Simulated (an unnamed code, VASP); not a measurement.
**Ta (Ta(110) film of 2 layers): VASP beside the unnamed code**

Wanted: the spread between two codes on one cell, functional and k mesh. The cell is taken from a series of runs on this material, whose earlier steps may have relaxed, scaled, displaced or heated it; both programs get it as it stands.

Main program and level: unnamed code; plane waves, with VASP 6.6.1 beside it; PBE.

## 1. Starting point

The cell holds 2 atoms: 2 Ta. Its edges and angles: a = 2.726 Å, b = 2.726 Å, c = 28.481 Å, α = 90.0°, β = 90.0°, γ = 73.0°. It derives from Ta. Vacuum lies along c.

Structure file:

```
Ta
1.0
     1.62143    2.19128    0.00000
    -1.62143    2.19128    0.00000
     0.00000    0.00000   28.48105
Ta
2
Direct
  0.00000 0.00000 0.19326
  0.50000 0.50000 0.27514
```

## 2. VASP: zone-centre phonons, PBE

Second derivatives magnify differences that forces hide, and they need a tight electronic threshold.

Lines of VASP's logs that name or quote its potential files are left out.

Input file INCAR:

```
SYSTEM = Ta
PREC = Accurate
ENCUT = 500
EDIFF = 1E-08
NELM = 120
ISMEAR = 1
SIGMA = 0.2
LREAL = .FALSE.
ALGO = Normal
GGA = PE
NBANDS = 17
LASPH = .TRUE.
LORBIT = 11
LWAVE = .FALSE.
LCHARG = .FALSE.
ISIF = 2
IBRION = 8
GGA_COMPAT = .FALSE.
NELMDL = -8
```

Input file POSCAR:

```
Ta
1.0
    1.6214294560      2.1912771570      0.0000000000
   -1.6214294560      2.1912771570      0.0000000000
    0.0000000000      0.0000000000     28.4810454576
Ta
2
Direct
    0.0000000000      0.0000000000      0.1932583758
    0.5000000000      0.5000000000      0.2751415648
```

Input file KPOINTS:

```
Automatic mesh
0
Gamma
9 9 1
0 0 0
```

Potentials, in the order of the species: Ta_pv (PBE family, release 64).

The run is started by

```
mpirun -np 1 vasp_std
```

Numbers of over 12 decimals in the logs are rounded to 6 here.

Output:

```text
[banner, memory and clock lines left out]
running    1 mpi-ranks, on    1 nodes
 distrk:  each k-point on    1 cores,    1 groups
 distr:  one band on    1 cores,    1 groups

 POSCAR found type information on POSCAR Ta
 POSCAR found :  1 types and       2 ions
 LDA part: xc-table for (Slater+PW92), standard interpolation
 POSCAR, INCAR and KPOINTS ok, starting setup
 FFT: planning ... GRIDC
 FFT: planning ... GRID_SOFT
 FFT: planning ... GRID
 WAVECAR not read
 entering main loop
       N       E                     dE             d eps       ncg     rms          rms(c)
DAV:   1     0.121977096907E+03    0.12198E+03   -0.11846E+04  1074   0.967E+02
DAV:   2    -0.170343891048E+02   -0.13901E+03   -0.13754E+03  1208   0.232E+02
DAV:   3    -0.229520114164E+02   -0.59176E+01   -0.57724E+01  1123   0.440E+01
DAV:   4    -0.230417396431E+02   -0.89728E-01   -0.89288E-01  1168   0.595E+00
DAV:   5    -0.230447896393E+02   -0.30500E-02   -0.30465E-02  1241   0.815E-01
DAV:   6    -0.230448492784E+02   -0.59639E-04   -0.59623E-04  1250   0.917E-02
DAV:   7    -0.230448521221E+02   -0.28437E-05   -0.28427E-05  1209   0.151E-02
DAV:   8    -0.230448522388E+02   -0.11675E-06   -0.11667E-06  1267   0.260E-03    0.184E+01
DAV:   9    -0.215850643466E+02    0.14598E+01   -0.48774E+00   983   0.124E+01    0.882E+00
DAV:  10    -0.213797121893E+02    0.20535E+00   -0.70784E-01  1068   0.652E+00    0.977E-01
DAV:  11    -0.213752645449E+02    0.44476E-02   -0.22387E-02  1167   0.118E+00    0.381E-01
DAV:  12    -0.213728049554E+02    0.24596E-02   -0.86656E-03  1183   0.463E-01    0.104E-01
DAV:  13    -0.213728443617E+02   -0.39406E-04   -0.81783E-04  1056   0.132E-01    0.573E-02
DAV:  14    -0.213727725939E+02    0.71768E-04   -0.89040E-04  1153   0.121E-01    0.283E-02
[...]
DAV:  21    -0.213735818317E+02   -0.17135E-04   -0.84696E-07  1010   0.472E-03    0.709E-04
DAV:  22    -0.213735925731E+02   -0.10741E-04   -0.62196E-07   994   0.257E-03    0.350E-04
DAV:  23    -0.213735941884E+02   -0.16153E-05   -0.36609E-08   929   0.944E-04    0.181E-04
DAV:  24    -0.213735959662E+02   -0.17778E-05   -0.75091E-08   821   0.614E-04    0.674E-05
DAV:  25    -0.213735960865E+02   -0.12031E-06   -0.20599E-09   810   0.226E-04    0.219E-05
DAV:  26    -0.213735961582E+02   -0.71768E-07   -0.13513E-09   711   0.152E-04    0.251E-05
DAV:  27    -0.213735961767E+02   -0.18496E-07   -0.41164E-10   675   0.893E-05    0.556E-06
DAV:  28    -0.213735961781E+02   -0.13188E-08   -0.55113E-11   612   0.356E-05
   1 F= -.21373596E+02 E0= -.21372616E+02  d E =-.293994E-02
 Linear response reoptimize wavefunctions to high precision
DAV:   1    -0.213735961780E+02    0.80945E-10    0.30729E-12   719   0.157E-05
 Linear response DOF=           3
 Linear response progress:
  Degree of freedom:   1/  3
       N       E                     dE             d eps       ncg     rms          rms(c)
RMM:   1    -0.120689646136E+00   -0.12069E+00    0.13515E+01   859   0.267E+01
RMM:   2    -0.153619527981E+00   -0.32930E-01   -0.38346E-02  1308   0.160E+00    0.138E-01
RMM:   3    -0.152657461191E+00    0.96207E-03   -0.51181E-03  1425   0.392E-01    0.687E-02
RMM:   4    -0.151925621245E+00    0.73184E-03   -0.59204E-04  1642   0.164E-01    0.337E-02
RMM:   5    -0.151744748490E+00    0.18087E-03   -0.80657E-05  1651   0.408E-02    0.131E-02
RMM:   6    -0.151668432234E+00    0.76316E-04   -0.20978E-05  1543   0.234E-02    0.154E-02
RMM:   7    -0.151640819783E+00    0.27612E-04   -0.17786E-05  1512   0.146E-02    0.178E-03
RMM:   8    -0.151643034345E+00   -0.22146E-05   -0.99016E-06  1738   0.573E-03    0.700E-04
RMM:   9    -0.151644710077E+00   -0.16757E-05   -0.44000E-06  1643   0.226E-03    0.271E-04
RMM:  10    -0.151645198318E+00   -0.48824E-06   -0.87149E-07  1691   0.147E-03    0.147E-04
RMM:  11    -0.151646273008E+00   -0.10747E-05   -0.20255E-06  1722   0.114E-03    0.583E-05
RMM:  12    -0.151646320858E+00   -0.47851E-07   -0.77754E-07  1734   0.909E-04    0.239E-05
RMM:  13    -0.151646363697E+00   -0.42838E-07   -0.55631E-07  1821   0.784E-04    0.191E-05
RMM:  14    -0.151646394015E+00   -0.30318E-07   -0.69290E-07  1841   0.707E-04    0.215E-05
RMM:  15    -0.151646340654E+00    0.53361E-07   -0.29272E-07  1751   0.661E-04    0.380E-05
RMM:  16    -0.151646366831E+00   -0.26176E-07   -0.45268E-07  1798   0.630E-04    0.213E-05
RMM:  17    -0.151646381277E+00   -0.14446E-07   -0.21171E-07  1937   0.606E-04    0.128E-05
RMM:  18    -0.151646390156E+00   -0.88793E-08   -0.27863E-07  1912   0.585E-04    0.121E-05
RMM:  19    -0.151646385281E+00    0.48754E-08   -0.15836E-07  1639   0.573E-04    0.134E-05
RMM:  20    -0.151646390708E+00   -0.54271E-08   -0.21075E-07  1620   0.565E-04    0.150E-05
RMM:  21    -0.151646392899E+00   -0.21915E-08    0.13711E-08  1858   0.559E-04    0.126E-05
 first order change of Fermi-energy  -0.14636E-02
 force on displaced ion       1 direction 1 :  -2.135   0.000   0.004
 Linear response progress:
  Degree of freedom:   2/  3
       N       E                     dE             d eps       ncg     rms          rms(c)
RMM:   1    -0.110352419498E+00   -0.11035E+00    0.14007E+01   868   0.268E+01
RMM:   2    -0.141317849871E+00   -0.30965E-01   -0.32999E-02  1322   0.155E+00    0.141E-01
RMM:   3    -0.140058250208E+00    0.12596E-02   -0.34362E-03  1427   0.386E-01    0.662E-02
RMM:   4    -0.139260293316E+00    0.79796E-03   -0.46750E-04  1658   0.154E-01    0.372E-02
RMM:   5    -0.139171092670E+00    0.89201E-04   -0.75335E-05  1618   0.472E-02    0.309E-02
RMM:   6    -0.138899103855E+00    0.27199E-03   -0.20292E-05  1503   0.255E-02    0.604E-03
RMM:   7    -0.138832347726E+00    0.66756E-04    0.36537E-06  1686   0.108E-02    0.130E-03
RMM:   8    -0.138835473317E+00   -0.31256E-05   -0.82820E-07  1645   0.290E-03    0.479E-04
RMM:   9    -0.138836661707E+00   -0.11884E-05    0.41346E-07  1712   0.145E-03    0.115E-04
RMM:  10    -0.138837114664E+00   -0.45296E-06    0.10438E-07  1725   0.836E-04    0.688E-05
RMM:  11    -0.138837702525E+00   -0.58786E-06    0.21125E-07  1654   0.703E-04    0.130E-05
RMM:  12    -0.138837688596E+00    0.13929E-07    0.73084E-08  1766   0.617E-04    0.730E-06
RMM:  13    -0.138837686044E+00    0.25520E-08    0.35680E-08  1813   0.586E-04    0.315E-06
 first order change of Fermi-energy  -0.21589E-02
 force on displaced ion       1 direction 2 :   0.000  -1.849  -0.007
 Linear response progress:
  Degree of freedom:   3/  3
       N       E                     dE             d eps       ncg     rms          rms(c)
RMM:   1    -0.249707194765E+00   -0.24971E+00    0.12473E+01   863   0.258E+01
RMM:   2    -0.287910833409E+00   -0.38204E-01   -0.47762E-02  1303   0.174E+00    0.215E-01
RMM:   3    -0.288616233351E+00   -0.70540E-03   -0.41690E-03  1494   0.370E-01    0.170E-01
RMM:   4    -0.288061745616E+00    0.55449E-03   -0.19445E-03  1634   0.204E-01    0.127E-01
RMM:   5    -0.287438645191E+00    0.62310E-03   -0.38219E-04  1493   0.103E-01    0.271E-02
RMM:   6    -0.287257997881E+00    0.18065E-03   -0.70810E-05  1487   0.429E-02    0.857E-03
RMM:   7    -0.287252431725E+00    0.55662E-05   -0.15880E-05  1744   0.185E-02    0.492E-03
RMM:   8    -0.287247813212E+00    0.46185E-05   -0.52344E-06  1589   0.765E-03    0.139E-03
RMM:   9    -0.287249091114E+00   -0.12779E-05   -0.30377E-06  1714   0.428E-03    0.676E-04
RMM:  10    -0.287247138238E+00    0.19529E-05   -0.19842E-06  1569   0.280E-03    0.192E-04
RMM:  11    -0.287248085037E+00   -0.94680E-06   -0.17074E-06  1694   0.201E-03    0.139E-04
RMM:  12    -0.287246906788E+00    0.11782E-05   -0.88905E-07  1643   0.160E-03    0.740E-05
RMM:  13    -0.287246544785E+00    0.36200E-06   -0.54476E-07  1736   0.120E-03    0.485E-05
RMM:  14    -0.287245915443E+00    0.62934E-06   -0.51392E-07  1698   0.114E-03    0.647E-05
[...]
RMM:  26    -0.287245684233E+00   -0.52680E-09   -0.12178E-07  1763   0.528E-04    0.493E-07
RMM:  27    -0.287245683804E+00    0.42887E-09   -0.12246E-07  1682   0.523E-04    0.485E-07
RMM:  28    -0.287245682557E+00    0.12474E-08   -0.12132E-07  1614   0.521E-04    0.114E-06
RMM:  29    -0.287245683061E+00   -0.50391E-09   -0.12649E-07  1599   0.520E-04    0.141E-06
RMM:  30    -0.287245682920E+00    0.14030E-09   -0.11467E-07  1564   0.519E-04    0.155E-06
RMM:  31    -0.287245683204E+00   -0.28367E-09   -0.12430E-07  1548   0.519E-04    0.152E-06
RMM:  32    -0.287245683076E+00    0.12792E-09   -0.13268E-07  1538   0.517E-04    0.171E-06
RMM:  33    -0.287245683081E+00   -0.45357E-11   -0.11583E-07  1545   0.516E-04    0.180E-06
 first order change of Fermi-energy  -0.36017E+00
 force on displaced ion       1 direction 3 :   0.000  -0.000  -3.315
 Linear response finished
```

From OUTCAR (step 2):

```text
ion  position               nearest neighbor table
   1  0.000  0.000  0.193-   2 2.84   2 2.84   2 3.20   2 3.20
   2  0.500  0.500  0.275-   1 2.84   1 2.84   1 3.20   1 3.20

  LATTYP: Found a base centered orthorhombic cell.
 ALAT       =     3.2428589120
 B/A-ratio  =     1.3514477296
 C/A-ratio  =     8.7826964510

 Subroutine GETGRP returns: Found  8 space group operations
 (whereof  4 operations were pure point group operations)

The static configuration has the point symmetry C_2v.
 The point group associated with its full space group is D_2h.

 Found     25 irreducible k-points:

   k-points           NKPTS =     25   k-points in BZ     NKDIM =     25   number of bands    NBANDS=     17

   dimension x,y,z NGX =    20 NGY =   20 NGZ =  210
   dimension x,y,z NGXF=    40 NGYF=   40 NGZF=  420

   ENCUT  =  500.0 eV  36.75 Ry    6.06 a.u.   4.97  4.97 51.93*2*pi/ulx,y,z

   NELECT =      22.0000    total number of electrons

 k-points in reciprocal lattice and weights: Automatic mesh
   0.00000000  0.00000000  0.00000000       0.012
   0.11111111  0.00000000  0.00000000       0.049
   0.22222222  0.00000000  0.00000000       0.049
   0.33333333  0.00000000  0.00000000       0.049
   0.44444444  0.00000000  0.00000000       0.049
   0.11111111  0.11111111  0.00000000       0.025
   0.22222222  0.11111111  0.00000000       0.049
   0.33333333  0.11111111  0.00000000       0.049
   0.44444444  0.11111111  0.00000000       0.049
[...]
0.44444444  0.44444444  0.00000000       0.025
  -0.44444444  0.44444444  0.00000000       0.025

 average (electrostatic) potential at core
       1 -45.0240       2 -45.0240

  Total        0.0834448      0.1806369     -0.0287882      0.0000000      0.0000000      0.0000000
  in kB        0.6605849      1.4299989     -0.2278998      0.0000000      0.0000000      0.0000000
  external PRESSURE =       0.6208946 kB  Pullay stress =       0.0000000 kB

  energy-cutoff  :      500.00
  volume of cell :      202.39
      direct lattice vectors                 reciprocal lattice vectors
     1.621429456  2.191277157  0.000000000     0.308369876  0.228177435  0.000000000
    -1.621429456  2.191277157  0.000000000    -0.308369876  0.228177435  0.000000000
     0.000000000  0.000000000 28.481045458     0.000000000  0.000000000  0.035111071

 POSITION                                       TOTAL-FORCE (eV/Angst)
 -----------------------------------------------------------------------------------
      0.00000      0.00000      5.50420         0.000000      0.000000      0.006441
      0.00000      2.19128      7.83632         0.000000      0.000000     -0.006441
 -----------------------------------------------------------------------------------
    total drift:                               -0.000000     -0.000000     -0.000029

 Eigenvectors and eigenvalues of the dynamical matrix
 ----------------------------------------------------

   1 f  =    2.992494 THz    18.802394 2PiTHz   99.818852 cm-1    12.375955 meV
             X         Y         Z           dx          dy          dz
      0.000000  0.000000  5.504201     0.000000    0.000000   -0.707107
      0.000000  2.191277  7.836319     0.000000    0.000000    0.707107

   2 f  =    2.401724 THz    15.090479 2PiTHz   80.112902 cm-1     9.932729 meV
             X         Y         Z           dx          dy          dz
      0.000000  0.000000  5.504201     0.707107   -0.000000    0.000000
      0.000000  2.191277  7.836319    -0.707107    0.000000    0.000000

   3 f  =    2.234890 THz    14.042229 2PiTHz   74.547911 cm-1     9.242759 meV
             X         Y         Z           dx          dy          dz
      0.000000  0.000000  5.504201    -0.000000   -0.707107    0.000000
      0.000000  2.191277  7.836319     0.000000    0.707107    0.000000

   4 f  =    0.000000 THz     0.000000 2PiTHz    0.000001 cm-1     0.000000 meV
             X         Y         Z           dx          dy          dz
      0.000000  0.000000  5.504201     0.113266    0.697976    0.000000
      0.000000  2.191277  7.836319     0.113266    0.697976    0.000000

   5 f  =    0.000000 THz     0.000000 2PiTHz    0.000000 cm-1     0.000000 meV
             X         Y         Z           dx          dy          dz
      0.000000  0.000000  5.504201     0.000000    0.000000    0.707107
      0.000000  2.191277  7.836319     0.000000    0.000000    0.707107

   6 f/i=    0.000000 THz     0.000000 2PiTHz    0.000001 cm-1     0.000000 meV
             X         Y         Z           dx          dy          dz
      0.000000  0.000000  5.504201     0.697976   -0.113266    0.000000
      0.000000  2.191277  7.836319     0.697976   -0.113266    0.000000

 ELASTIC MODULI CONTR FROM IONIC RELAXATION (kBar)
 Direction    XX          YY          ZZ          XY          YZ          ZX
 --------------------------------------------------------------------------------
 XX        -536.3811   -372.8849   -276.5277      0.0000      0.0000      0.0000
 YY        -372.8849   -259.2246   -192.2383      0.0000      0.0000      0.0000
 ZZ        -276.5277   -192.2383   -142.5620      0.0000      0.0000      0.0000
 XY           0.0000      0.0000      0.0000      0.0000      0.0000      0.0000
 YZ           0.0000      0.0000      0.0000      0.0000    -96.5639     -0.0000
 ZX           0.0000      0.0000      0.0000      0.0000     -0.0000    -40.9941
 --------------------------------------------------------------------------------
```

(Continued in part 2 of 2.)

[Lines on the potential files, build, host, timing and source positions are cut from VASP's logs without a mark.]

[Logs are printed without paths, hosts, clocks, repeated set-up lines and the standing remarks that a program may print on its own settings, such as how far it seeks lower states.]

[Hosts, paths, dates, database ids (printed as entryN), source tags and the programs' standing remarks are cut or masked in the printed files.]

[VASP runs that did not converge can be left out without a line of their own.]
